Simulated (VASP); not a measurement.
All values below come from PBEsol GGA, VASP's PBE PAW potentials (set 64) (plane waves; VASP).

A VASP calculation is set up with these files.

**KPOINTS**
```
kpoints
0
G
  14 14 14
0 0 0
```

File POSCAR:
```
FeO
1
    4.4524030721     2.4698917461     2.4698917461
    2.4698917461     4.4524030721     2.4698917461
    2.4698917461     2.4698917461     4.4524030721
Fe O
2 2
Direct
  0.0000000000   0.0000000000   0.0000000000
  0.5000000000   0.5000000000   0.5000000000
  0.2500000000   0.2500000000   0.2500000000
  0.7500000000   0.7500000000   0.7500000000
```

### INCAR
```
ALGO = Normal   # blocked Davidson
LASPH = .TRUE.
ISIF = 2
NEDOS = 601   # DOS grid
LWAVE = .FALSE.
SYSTEM = FeO
ISMEAR = -5
NELM = 100   # most electronic steps
GGA = PS
LORBIT = 11   # lm-projected
ENCUT = 520   # plane-wave cut-off (eV)
MAGMOM = 3.3 -3.3 2*0.0
EDIFF = 1E-7
LREAL = .FALSE.   # projection in real space or not
LMAXMIX = 4
LCHARG = .TRUE.
ISPIN = 2   # spin-polarised
PREC = Accurate
```

POTCAR, in this order: Fe O (PBE.64 set). Program: vasp_std.

Output

**OUTCAR**
```
 ion  position               nearest neighbor table
   1  0.000  0.000  0.000-   4 2.11   4 2.11   3 2.11   3 2.11   4 2.11   3 2.11
   2  0.500  0.500  0.500-   3 2.11   3 2.11   4 2.11   4 2.11   3 2.11   4 2.11
   3  0.250  0.250  0.250-   1 2.11   1 2.11   2 2.11   2 2.11   1 2.11   2 2.11
   4  0.750  0.750  0.750-   2 2.11   2 2.11   1 2.11   1 2.11   2 2.11   1 2.11
  LATTYP: Found a trigonal (rhomboedric) cell.
 ALAT       =     5.6590302695
 COS(alpha) =     0.8772709647
 Subroutine PRICEL returns following result:
  LATTYP: Found a trigonal (rhomboedric) cell.
 ALAT       =     3.1577415152
 COS(alpha) =     0.6058348710
 Subroutine GETGRP returns: Found 12 space group operations
The static configuration has the point symmetry D_3d.
The dynamic configuration has the point symmetry D_3d.
The overall configuration has the point symmetry D_3d.
 Subroutine INISYM returns: Found 12 space group operations
 Subroutine IBZKPT returns following result:
 Found    288 irreducible k-points:

 Following reciprocal coordinates:
            Coordinates               Weight
  0.000000  0.000000  0.000000      1.000000
  0.071429 -0.000000  0.000000      6.000000
  0.142857 -0.000000 -0.000000      6.000000
  0.214286  0.000000  0.000000      6.000000
  0.285714  0.000000  0.000000      6.000000
  0.357143 -0.000000 -0.000000      6.000000
  0.428571  0.000000  0.000000      6.000000
  0.500000 -0.000000 -0.000000      3.000000
  0.071429  0.071429  0.000000      6.000000
  0.142857  0.071429  0.000000     12.000000
  0.214286  0.071429  0.000000     12.000000
  0.285714  0.071429 -0.000000     12.000000
  0.357143  0.071429 -0.000000     12.000000
  0.428571  0.071429 -0.000000     12.000000
  0.500000  0.071429 -0.000000     12.000000
 -0.428571  0.071429  0.000000     12.000000
 -0.357143  0.071429 -0.000000     12.000000
 -0.285714  0.071429 -0.000000     12.000000
...
```

**OSZICAR**
```
       N       E                     dE             d eps       ncg     rms          rms(c)
DAV:   1     0.252726904061E+03    0.25273E+03   -0.14099E+04 21016   0.192E+03
DAV:   2     0.305408358851E+01   -0.24967E+03   -0.24115E+03 20874   0.408E+02
DAV:   3    -0.347556166873E+02   -0.37810E+02   -0.36044E+02 30288   0.166E+02
DAV:   4    -0.365835055039E+02   -0.18279E+01   -0.17889E+01 27814   0.361E+01
DAV:   5    -0.366247702608E+02   -0.41265E-01   -0.41198E-01 29134   0.486E+00    0.239E+01
DAV:   6    -0.331515993513E+02    0.34732E+01   -0.60964E+01 31990   0.112E+02    0.251E+01
DAV:   7    -0.318744780818E+02    0.12771E+01   -0.98518E+00 31830   0.685E+01    0.131E+01
DAV:   8    -0.319368337995E+02   -0.62356E-01   -0.12714E+00 22820   0.960E+00    0.771E+00
DAV:   9    -0.318833312791E+02    0.53503E-01   -0.30034E-01 35172   0.122E+01    0.165E+00
DAV:  10    -0.318822101933E+02    0.11211E-02   -0.83419E-02 27984   0.754E+00    0.303E-01
DAV:  11    -0.318829846127E+02   -0.77442E-03   -0.16930E-02 31474   0.145E+00    0.898E-02
DAV:  12    -0.318830364345E+02   -0.51822E-04   -0.43899E-04 30476   0.257E-01    0.713E-02
DAV:  13    -0.318830355384E+02    0.89613E-06   -0.10394E-04 26566   0.243E-01    0.408E-02
DAV:  14    -0.318830334360E+02    0.21024E-05   -0.43232E-05 32438   0.168E-01    0.779E-03
DAV:  15    -0.318830324499E+02    0.98603E-06   -0.36228E-06 27326   0.236E-02    0.623E-03
DAV:  16    -0.318830312315E+02    0.12184E-05   -0.18954E-06 26656   0.111E-02    0.133E-03
DAV:  17    -0.318830312293E+02    0.22246E-08   -0.66148E-08 10600   0.393E-03
   1 F= -.31883031E+02 E0= -.31883031E+02  d E =0.000000E+00  mag=    -0.0000
```

**OUTCAR**
```
------------------------ aborting loop because EDIFF is reached ----------------------------------------
  FORCE on cell =-STRESS in cart. coord.  units (eV):
  Direction    XX          YY          ZZ          XY          YZ          ZX
  --------------------------------------------------------------------------------------
  Total        0.0811666      0.0811666      0.0811666      0.0676728      0.0676728      0.0676728
  in kB        3.5228141      3.5228141      3.5228141      2.9371554      2.9371554      2.9371554
  external PRESSURE =       3.5228141 kB  Pullay stress =       0.0000000 kB
  volume of cell :       36.91
      direct lattice vectors                 reciprocal lattice vectors
     4.452403072  2.469891746  2.469891746     0.371764318 -0.132646419 -0.132646419
     2.469891746  4.452403072  2.469891746    -0.132646419  0.371764318 -0.132646419
     2.469891746  2.469891746  4.452403072    -0.132646419 -0.132646419  0.371764318
 POSITION                                       TOTAL-FORCE (eV/Angst)
 -----------------------------------------------------------------------------------
      0.00000      0.00000      0.00000        -0.000000     -0.000000     -0.000000
      4.69609      4.69609      4.69609         0.000000     -0.000000     -0.000000
      2.34805      2.34805      2.34805         0.000000     -0.000000      0.000000
      7.04414      7.04414      7.04414        -0.000000      0.000000      0.000000
 -----------------------------------------------------------------------------------
    total drift:                                0.000000     -0.000000     -0.000000
  FREE ENERGIE OF THE ION-ELECTRON SYSTEM (eV)
  ---------------------------------------------------
  free  energy   TOTEN  =       -31.8830312293 eV

  energy  without entropy=      -31.8830312293  energy(sigma->0) =      -31.88303123

 total charge

# of ion       s       p       d       tot
------------------------------------------
    1        0.318   0.414   6.179   6.911
    2        0.318   0.414   6.179   6.911
    3        1.560   3.422   0.000   4.982
    4        1.560   3.422   0.000   4.982
--------------------------------------------------
tot          3.756   7.673  12.358  23.786

 magnetization (x)

# of ion       s       p       d       tot
------------------------------------------
    1       -0.001  -0.009   3.342   3.332
    2        0.001   0.009  -3.342  -3.332
    3        0.000   0.000   0.000   0.000
    4        0.000   0.000   0.000   0.000
--------------------------------------------------
tot          0.000   0.000   0.000   0.000
```
(Selected blocks of OUTCAR.)

### OUTCAR
```
 val. band max:        6.6843329465   @ k =  -0.2857   0.4286   0.1429

 cond. band min:       6.5945633755   @ k =  -0.2143   0.2143   0.0000


 Fermi energy:         6.6447408799

 spin component 1

 k-point     1 :       0.0000    0.0000    0.0000
  band No.  band energies     occupation
      1     -14.1982      1.00000
      2     -13.1727      1.00000
      3      -2.5632      1.00000
      4       1.1886      1.00000
      5       1.1886      1.00000
      6       2.1868      1.00000
      7       3.0606      1.00000
      8       3.5636      1.00000
      9       3.5636      1.00000
     10       3.5642      1.00000
     11       3.5642      1.00000
     12       4.6646      1.00000
     13       4.6646      1.00000
     14       6.0960      1.00000
     15       6.7510      0.00000
     16       6.7510      0.00000
     17       8.0305      0.00000
     18       8.5828      0.00000

 k-point     2 :       0.0714   -0.0000    0.0000
  band No.  band energies     occupation
      1     -14.1353      1.00000
      2     -13.1497      1.00000
      3      -2.4560      1.00000
      4       1.0855      1.00000
      5       1.2056      1.00000
      6       2.0232      1.00000
      7       2.9103      1.00000
      8       3.1687      1.00000
      9       3.2080      1.00000
     10       3.6878      1.00000
     11       3.8307      1.00000
     12       4.7321      1.00000
     13       4.8587      1.00000
     14       6.1391      1.00000
     15       6.7318      0.00000
     16       6.8020      0.00000
     17       8.3200      0.00000
     18       8.4936      0.00000

 k-point     3 :       0.1429   -0.0000   -0.0000
  band No.  band energies     occupation
      1     -13.9548      1.00000
      2     -13.0830      1.00000
      3      -2.1525      1.00000
      4       0.7978      1.00000
      5       1.2457      1.00000
      6       1.5102      1.00000
      7       2.1327      1.00000
...
```

For a metal the tetrahedron method with Blöchl corrections gives inexact stress and forces.

The compound is FeO in the rock salt, AFM-II order structure. It was relaxed first, which changed the volume by -9 %.
